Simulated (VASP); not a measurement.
C (diamond): the PBEsol highest Γ mode (no LO-TO splitting) against the volume, with the cell scaled uniformly; PBEsol's own equilibrium is at 5.624 Å³/atom. VASP (PAW), 520 eV cut-off, 15×15×15 Γ-centred mesh, Gaussian smearing of 0.010 eV, potentials C.  Fit ln ω as a straight line in ln V.

```
V (Å³/atom)  ln(ω/cm⁻¹)
-----------  ----------
4.949            7.3007
5.118            7.2681
5.286            7.2363
5.455            7.2053
5.624            7.1751
5.793            7.1456
```

Q: Fit the rows as the text says and predict the value at 5.961.

A: The slope is -0.99, a mode Grüneisen parameter of 0.99. The line misses the rows by up to 0.0003 and gives 7.1177 at 5.961. The run gave 7.1168, -0.0009 from the line.

Left out are failed runs and those whose mesh is unfit for this quantity.

The compound is C in the diamond structure.
